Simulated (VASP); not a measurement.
**PbS in VASP: one cell, several levels of theory**

PbS (rocksalt), under -2.0 % biaxial strain in the (111) plane, free along [111] is computed at one geometry. Runs: PBE, r2SCAN.

Program: VASP 6.6.1. PAW datasets, plane waves. No spin polarisation and no zero-point or thermal motion.

## (1) The cell

The cell comes from an earlier relaxation with r2SCAN in another program, then strained, with the atoms relaxed again.

The symmetry is R-3m (No. 166, trigonal); a = 4.140 Å, c = 10.560 Å in the conventional setting, 26.12 Å³ an atom. Pb has 6 S at 2.97 Å; S has 6 Pb at 2.97 Å.

The structure in full:

```cif
data_structure
_symmetry_space_group_name_H-M 'P 1'
_symmetry_Int_Tables_number 1
_cell_length_a 4.2548
_cell_length_b 4.2548
_cell_length_c 4.2548
_cell_angle_alpha 58.224
_cell_angle_beta 58.224
_cell_angle_gamma 58.224
_cell_volume 52.25
loop_
_atom_site_label
_atom_site_type_symbol
_atom_site_fract_x
_atom_site_fract_y
_atom_site_fract_z
_atom_site_occupancy
Pb1 Pb 0.00000 0.00000 0.00000 1
S1 S 0.50000 0.50000 0.50000 1
```

## (2) PBE at this geometry

Contents of INCAR:

```
ENCUT = 520.000000
SIGMA = 0.020000
EDIFF = 1.00e-07
GGA = PE
PREC = Accurate
IBRION = -1
ISIF = 2
ISMEAR = -1
NBANDS = 17
NELM = 120
NSW = 0
LASPH = .TRUE.
LCHARG = .FALSE.
LWAVE = .FALSE.
LREAL = .FALSE.
```

Contents of KPOINTS:

```
KPOINTS created by Atomic Simulation Environment
0
Gamma
8 8 8
0 0 0
```

Contents of KPOINTS_OPT:

```
special points
7
Reciprocal
0.0000000000 0.0000000000 0.0000000000 1
0.5000000000 0.0000000000 0.5000000000 1
0.6250000000 0.2500000000 0.6250000000 1
0.3750000000 0.3750000000 0.7500000000 1
0.5000000000 0.5000000000 0.5000000000 1
0.5000000000 0.2500000000 0.7500000000 1
0.0000000000 0.0000000000 0.5000000000 1
```

Contents of POSCAR:

```
Pb S
 1.0000000000000000
     0.0805752171000000    3.0080632397999998    3.0080632397999998
     3.0080632397999998    0.0805752171000000    3.0080632397999998
     3.0080632397999998    3.0080632397999998    0.0805752171000000
 Pb  S
   1   1
Cartesian
  0.0000000000000000  0.0000000000000000  0.0000000000000000
  3.0483508483499997  3.0483508483499997  3.0483508483499997
```

The run uses the recommended PBE PAW datasets (20 valence electrons a neutral cell).

Run with:

```bash
> mpirun -np 1 vasp_std
```

Standard output, without the iteration lines:

```text
POSCAR found type information on POSCAR PbS
 POSCAR found :  2 types and       2 ions
 LDA part: xc-table for (Slater+PW92), standard interpolation
 POSCAR, INCAR and KPOINTS ok, starting setup
 FFT: planning ... GRIDC
 FFT: planning ... GRID_SOFT
 FFT: planning ... GRID
 WAVECAR not read
 entering main loop
 Start KPOINTS_OPT (optional k-point list driver)
k-point batch [1-7\7]
```

OSZICAR:

```text
N       E                     dE             d eps       ncg     rms          rms(c)
DAV:   1     0.159257767291E+03    0.15926E+03   -0.97627E+03  2218   0.124E+03
DAV:   2     0.313605724666E+01   -0.15612E+03   -0.15059E+03  2345   0.315E+02
DAV:   3    -0.890889000187E+01   -0.12045E+02   -0.11952E+02  2844   0.929E+01
DAV:   4    -0.922550653930E+01   -0.31662E+00   -0.31626E+00  2864   0.162E+01
DAV:   5    -0.923710813677E+01   -0.11602E-01   -0.11601E-01  3287   0.302E+00    0.461E+00
DAV:   6    -0.874623370000E+01    0.49087E+00   -0.13972E+00  3450   0.802E+00    0.325E+00
DAV:   7    -0.874659563146E+01   -0.36193E-03   -0.14342E-01  2630   0.189E+00    0.187E+00
DAV:   8    -0.875017167327E+01   -0.35760E-02   -0.16414E-02  2554   0.137E+00    0.257E-01
DAV:   9    -0.874968248704E+01    0.48919E-03   -0.34528E-03  3526   0.511E-01    0.848E-02
DAV:  10    -0.874986207186E+01   -0.17958E-03   -0.37146E-04  2479   0.114E-01    0.559E-02
DAV:  11    -0.874987051818E+01   -0.84463E-05   -0.61100E-05  3059   0.846E-02    0.178E-02
DAV:  12    -0.874987132333E+01   -0.80515E-06   -0.40801E-06  2853   0.206E-02    0.300E-03
DAV:  13    -0.874987133156E+01   -0.82243E-08   -0.19912E-07  2794   0.407E-03
   1 F= -.87498713E+01 E0= -.87498451E+01  d E =-.524995E-04
       N       E                     dE             ncg
DAV:   1     0.218356981664E+04   -0.34735E+04      238
DAV:   2     0.110946680879E+04   -0.10741E+04      254
DAV:   3     0.103205480584E+04   -0.77412E+02      288
DAV:   4     0.102974208261E+04   -0.23127E+01      323
DAV:   5     0.102967480441E+04   -0.67278E-01      340
DAV:   6     0.102967111683E+04   -0.36876E-02      353
DAV:   7     0.102967109770E+04   -0.19134E-04      356
DAV:   8     0.102967109728E+04   -0.41865E-06      329
DAV:   9     0.102967109728E+04   -0.33972E-08      268
```

The lines after F= are the extra pass for the points of KPOINTS_OPT, at fixed density; their E is not a total energy.

From OUTCAR:

```text
k-points           NKPTS =     65   k-points in BZ     NKDIM =     65   number of bands    NBANDS=     17

   NELECT =      20.0000    total number of electrons

   dimension x,y,z NGX =    32 NGY =   32 NGZ =   32
   dimension x,y,z NGXF=    64 NGYF=   64 NGZF=   64

  energy-cutoff  :      520.00
  volume of cell :       52.25
      direct lattice vectors                 reciprocal lattice vectors
     0.080575217  3.008063240  3.008063240    -0.173052151  0.168537633  0.168537633
     3.008063240  0.080575217  3.008063240     0.168537633 -0.173052151  0.168537633
     3.008063240  3.008063240  0.080575217     0.168537633  0.168537633 -0.173052151

 k-points in reciprocal lattice and weights: KPOINTS created by Atomic Simulation Env
   0.00000000  0.00000000  0.00000000       0.002
   0.12500000  0.00000000  0.00000000       0.012
   0.25000000  0.00000000  0.00000000       0.012
   0.37500000  0.00000000  0.00000000       0.012
   0.50000000  0.00000000  0.00000000       0.006
   0.12500000  0.12500000  0.00000000       0.012
   0.25000000  0.12500000  0.00000000       0.023
   0.37500000  0.12500000  0.00000000       0.023
[... 57 more k-points ...]

 E-fermi :   6.0008

 k-point     1 :       0.0000    0.0000    0.0000
  band No.  band energies     occupation
      1     -11.0304      2.00000
      2     -11.0304      2.00000
      3     -11.0216      2.00000
      4     -11.0031      2.00000
      5     -11.0031      2.00000
      6      -7.7775      2.00000
      7      -0.2526      2.00000
      8       3.4356      2.00000
      9       3.7440      2.00000
     10       3.7440      2.00000
     11      11.0082      0.00000
     12      11.0082      0.00000
     13      11.0272      0.00000
     14      12.2119      0.00000
     15      12.7183      0.00000
     16      12.7183      0.00000
     17      14.4962      0.00000

 k-point     2 :       0.1250    0.0000    0.0000
  band No.  band energies     occupation
      1     -11.0314      2.00000
      2     -11.0229      2.00000
      3     -11.0178      2.00000
      4     -11.0072      2.00000
      5     -11.0038      2.00000
      6      -7.6426      2.00000
      7      -0.6833      2.00000
      8       3.5129      2.00000
      9       3.7754      2.00000
     10       4.0264      2.00000
     11       9.7682      0.00000
     12      10.2136      0.00000
     13      10.2287      0.00000
     14      12.5080      0.00000
     15      12.6437      0.00000
     16      13.1057      0.00000
     17      15.7198      0.00000

 k-point     3 :       0.2500    0.0000    0.0000
  band No.  band energies     occupation
      1     -11.0370      2.00000
      2     -11.0181      2.00000
      3     -11.0178      2.00000
      4     -11.0040      2.00000
      5     -10.9935      2.00000
      6      -7.2682      2.00000
      7      -1.6228      2.00000
      8       3.6631      2.00000
      9       3.8677      2.00000
     10       4.6283      2.00000
     11       8.0963      0.00000
     12       8.9594      0.00000
     13       9.0218      0.00000
     14      12.6512      0.00000
     15      13.4994      0.00000
     16      14.0014      0.00000
     17      17.7339      0.00000

 k-point     4 :       0.3750    0.0000    0.0000
  band No.  band energies     occupation
      1     -11.0460      2.00000
      2     -11.0278      2.00000
      3     -11.0204      2.00000
      4     -10.9857      2.00000
      5     -10.9782      2.00000
      6      -6.7831      2.00000
      7      -2.5593      2.00000
      8       3.8454      2.00000
      9       3.9913      2.00000
     10       5.2336      2.00000
     11       6.8168      0.00000
     12       8.0047      0.00000
     13       8.1184      0.00000
     14      13.4995      0.00000
     15      14.7375      0.00000
     16      15.2892      0.00000
     17      17.6306      0.00000

[... the tables of k-points 5 to 65 left out ...]

  Total        0.6589425      0.6589425      0.6589425     -0.1824260     -0.1824260     -0.1824260
  in kB       20.2056527     20.2056527     20.2056527     -5.5938680     -5.5938680     -5.5938680
  external PRESSURE =      20.2056527 kB  Pullay stress =       0.0000000 kB

 POSITION                                       TOTAL-FORCE (eV/Angst)
 -----------------------------------------------------------------------------------
      0.00000      0.00000      0.00000         0.000000      0.000000      0.000000
      3.04835      3.04835      3.04835        -0.000000     -0.000000     -0.000000
 -----------------------------------------------------------------------------------
    total drift:                                0.000000     -0.000000     -0.000000

  FREE ENERGIE OF THE ION-ELECTRON SYSTEM (eV)
  ---------------------------------------------------
  free  energy   TOTEN  =        -8.7498713316 eV

  energy  without entropy=       -8.7498188320  energy(sigma->0) =       -8.74984508
```

Run time: 39 s. Hardware: 1 MPI rank of Intel Xeon Platinum 8488C, shared host; peak memory 0.22 GiB.

The levels at the points of KPOINTS_OPT are read from vasprun.xml.

Band energies at the special points (eV, zero at the top of v, the last band that the electrons fill by count):

| point | v−1 | v | c | c+1 |
| --- | --- | --- | --- | --- |
| Γ | -2.21 | -2.21 | 5.06 | 5.06 |
| X | -3.70 | -3.45 | 3.73 | 5.22 |
| U | -2.97 | -2.62 | 3.23 | 4.02 |
| K | -2.97 | -2.62 | 3.23 | 4.02 |
| L | -1.82 | 0.00 | 0.43 | 2.05 |
| W | -4.55 | -1.18 | 2.02 | 4.40 |

Gap with PBE: 0.12 eV, valence top at L, conduction bottom at (0.50, 0.00, 0.00). Least direct gap: 0.33 eV. The pressure is 2.02 GPa; the forces vanish within 0.01 eV/Å.

## (3) Single point with r2SCAN

INCAR, as its differences from that of step 2:

```diff
@@ -3,3 +3,4 @@
 EDIFF = 1.00e-07
-GGA = PE
+ALGO = Normal
+METAGGA = R2SCAN
 PREC = Accurate
```

KPOINTS is that of step 2.

KPOINTS_OPT is that of step 2.

POSCAR is that of step 2.

Run with:

```bash
> mpirun -np 1 vasp_std
```

Standard output, without the iteration lines:

```text
POSCAR found type information on POSCAR PbS
 POSCAR found :  2 types and       2 ions
 -----------------------------------------------------------------------------
|                                                                             |
|                                                                             |
|     You enforced a specific xc type in the INCAR file but a different       |
|     I HOPE YOU KNOW WHAT YOU ARE DOING!                                     |
|                                                                             |
 -----------------------------------------------------------------------------

 LDA part: xc-table for (None), standard interpolation
 POSCAR, INCAR and KPOINTS ok, starting setup
 FFT: planning ... GRIDC
 FFT: planning ... GRID_SOFT
 FFT: planning ... GRID
 WAVECAR not read
 entering main loop
 Start KPOINTS_OPT (optional k-point list driver)
k-point batch [1-7\7]
```

OSZICAR:

```text
N       E                     dE             d eps       ncg     rms          rms(c)
DAV:   1     0.101948533406E+03    0.10195E+03   -0.99527E+03  2218   0.127E+03
DAV:   2    -0.581168304376E+02   -0.16007E+03   -0.15437E+03  2328   0.322E+02
DAV:   3    -0.703549631701E+02   -0.12238E+02   -0.12135E+02  2868   0.947E+01
DAV:   4    -0.706755307856E+02   -0.32057E+00   -0.32020E+00  2826   0.164E+01
DAV:   5    -0.706875838111E+02   -0.12053E-01   -0.12052E-01  3260   0.312E+00    0.468E+00
DAV:   6    -0.655904564952E+02    0.50971E+01   -0.21802E+00  2743   0.251E+01    0.370E+00
DAV:   7    -0.655841787515E+02    0.62777E-02   -0.30664E-01  2724   0.443E+00    0.239E+00
DAV:   8    -0.655968778117E+02   -0.12699E-01   -0.18397E-02  2858   0.178E+00    0.914E-01
DAV:   9    -0.656003356968E+02   -0.34579E-02   -0.64915E-03  2473   0.885E-01    0.231E-01
DAV:  10    -0.656002548374E+02    0.80859E-04   -0.74673E-04  3131   0.439E-01    0.706E-02
DAV:  11    -0.656004296904E+02   -0.17485E-03   -0.31941E-04  2637   0.142E-01    0.520E-02
DAV:  12    -0.656003974726E+02    0.32218E-04   -0.12376E-04  2852   0.169E-01    0.167E-02
DAV:  13    -0.656003990963E+02   -0.16237E-05   -0.68318E-06  2980   0.240E-02    0.371E-03
DAV:  14    -0.656003982008E+02    0.89557E-06   -0.17513E-06  2933   0.195E-02    0.117E-03
DAV:  15    -0.656003981835E+02    0.17213E-07   -0.35783E-08  1575   0.161E-03
   1 F= -.65600398E+02 E0= -.65600398E+02  d E =-.364836E-06
       N       E                     dE             ncg
DAV:   1     0.214809901417E+04   -0.35090E+04      238
DAV:   2     0.103458699677E+04   -0.11135E+04      254
DAV:   3     0.954240963391E+03   -0.80346E+02      295
DAV:   4     0.951965430738E+03   -0.22755E+01      315
DAV:   5     0.951893233247E+03   -0.72197E-01      355
DAV:   6     0.951889837774E+03   -0.33955E-02      338
DAV:   7     0.951889817657E+03   -0.20117E-04      370
DAV:   8     0.951889817290E+03   -0.36670E-06      315
DAV:   9     0.951889817286E+03   -0.38069E-08      291
```

From OUTCAR:

```text
k-points           NKPTS =     65   k-points in BZ     NKDIM =     65   number of bands    NBANDS=     17

   NELECT =      20.0000    total number of electrons

   dimension x,y,z NGX =    32 NGY =   32 NGZ =   32
   dimension x,y,z NGXF=    64 NGYF=   64 NGZF=   64

  energy-cutoff  :      520.00
  volume of cell :       52.25
      direct lattice vectors                 reciprocal lattice vectors
     0.080575217  3.008063240  3.008063240    -0.173052151  0.168537633  0.168537633
     3.008063240  0.080575217  3.008063240     0.168537633 -0.173052151  0.168537633
     3.008063240  3.008063240  0.080575217     0.168537633  0.168537633 -0.173052151

 k-points in reciprocal lattice and weights: KPOINTS created by Atomic Simulation Env
   0.00000000  0.00000000  0.00000000       0.002
   0.12500000  0.00000000  0.00000000       0.012
   0.25000000  0.00000000  0.00000000       0.012
   0.37500000  0.00000000  0.00000000       0.012
   0.50000000  0.00000000  0.00000000       0.006
   0.12500000  0.12500000  0.00000000       0.012
   0.25000000  0.12500000  0.00000000       0.023
   0.37500000  0.12500000  0.00000000       0.023
[... 57 more k-points ...]

 E-fermi :   6.0167

 k-point     1 :       0.0000    0.0000    0.0000
  band No.  band energies     occupation
      1     -11.7793      2.00000
      2     -11.7793      2.00000
      3     -11.7698      2.00000
      4     -11.7518      2.00000
      5     -11.7518      2.00000
      6      -8.5148      2.00000
      7      -0.4410      2.00000
      8       3.1509      2.00000
      9       3.4680      2.00000
     10       3.4680      2.00000
     11      11.2256      0.00000
     12      11.2256      0.00000
     13      11.2649      0.00000
     14      12.4915      0.00000
     15      13.0085      0.00000
     16      13.0085      0.00000
     17      14.7844      0.00000

 k-point     2 :       0.1250    0.0000    0.0000
  band No.  band energies     occupation
      1     -11.7805      2.00000
      2     -11.7717      2.00000
      3     -11.7661      2.00000
      4     -11.7564      2.00000
      5     -11.7527      2.00000
      6      -8.3770      2.00000
      7      -0.9221      2.00000
      8       3.2325      2.00000
      9       3.5014      2.00000
     10       3.7990      2.00000
     11       9.9565      0.00000
     12      10.4138      0.00000
     13      10.4149      0.00000
     14      12.7779      0.00000
     15      12.9333      0.00000
     16      13.4090      0.00000
     17      16.0815      0.00000

 k-point     3 :       0.2500    0.0000    0.0000
  band No.  band energies     occupation
      1     -11.7869      2.00000
      2     -11.7676      2.00000
      3     -11.7669      2.00000
      4     -11.7531      2.00000
      5     -11.7421      2.00000
      6      -7.9960      2.00000
      7      -1.9404      2.00000
      8       3.3885      2.00000
      9       3.5984      2.00000
     10       4.4822      2.00000
     11       8.2351      0.00000
     12       9.1089      0.00000
     13       9.1595      0.00000
     14      12.9250      0.00000
     15      13.8231      0.00000
     16      14.3374      0.00000
     17      18.1812      0.00000

 k-point     4 :       0.3750    0.0000    0.0000
  band No.  band energies     occupation
      1     -11.7971      2.00000
      2     -11.7785      2.00000
      3     -11.7692      2.00000
      4     -11.7347      2.00000
      5     -11.7267      2.00000
      6      -7.5072      2.00000
      7      -2.9283      2.00000
      8       3.5755      2.00000
      9       3.7255      2.00000
     10       5.1461      2.00000
     11       6.9156      0.00000
     12       8.1202      0.00000
     13       8.2243      0.00000
     14      13.8172      0.00000
     15      15.1021      0.00000
     16      15.6680      0.00000
     17      18.0901      0.00000

[... the tables of k-points 5 to 65 left out ...]

  Total        0.3771752      0.3771752      0.3771752     -0.1906080     -0.1906080     -0.1906080
  in kB       11.5656083     11.5656083     11.5656083     -5.8447566     -5.8447566     -5.8447566
  external PRESSURE =      11.5656083 kB  Pullay stress =       0.0000000 kB

 POSITION                                       TOTAL-FORCE (eV/Angst)
 -----------------------------------------------------------------------------------
      0.00000      0.00000      0.00000         0.000000     -0.000000      0.000000
      3.04835      3.04835      3.04835        -0.000000      0.000000     -0.000000
 -----------------------------------------------------------------------------------
    total drift:                                0.000000     -0.000000     -0.000000

  FREE ENERGIE OF THE ION-ELECTRON SYSTEM (eV)
  ---------------------------------------------------
  free  energy   TOTEN  =       -65.6003981835 eV

  energy  without entropy=      -65.6003978187  energy(sigma->0) =      -65.60039800
```

Wall time 2 min (1 MPI rank of Intel Xeon Platinum 8488C, shared host); peak memory 0.23 GiB.

The levels at the points of KPOINTS_OPT are read from vasprun.xml.

Levels at the named points, in eV from the top of band v (v: the last filled band by count, c: the next):

| point | v−1 | v | c | c+1 |
| --- | --- | --- | --- | --- |
| Γ | -2.38 | -2.38 | 5.38 | 5.38 |
| X | -3.90 | -3.64 | 4.00 | 5.61 |
| U | -3.14 | -2.72 | 3.52 | 4.30 |
| K | -3.14 | -2.72 | 3.52 | 4.30 |
| L | -1.98 | 0.00 | 0.70 | 2.26 |
| W | -4.74 | -1.28 | 2.28 | 4.73 |

r2SCAN gives an indirect gap of 0.36 eV, from L to (0.00, 0.00, 0.50); the least direct gap is 0.58 eV. The pressure is 1.16 GPa; the forces vanish within 0.01 eV/Å.

## (4) Results

| level | gap (eV) | pressure (GPa) |
| --- | --- | --- |
| PBE | 0.12 | 2.02 |
| r2SCAN | 0.36 | 1.16 |

In words: The gap runs from 0.12 eV (PBE) to 0.36 eV (r2SCAN). Spin-orbit coupling is left out, though the cell holds Pb (Z = 82); in an element this heavy it can shift bands and gaps by tenths of an eV. At this one volume the pressure spans 1.2 GPa (r2SCAN) to 2.0 GPa (PBE): PBE wants the largest cell and r2SCAN the smallest.
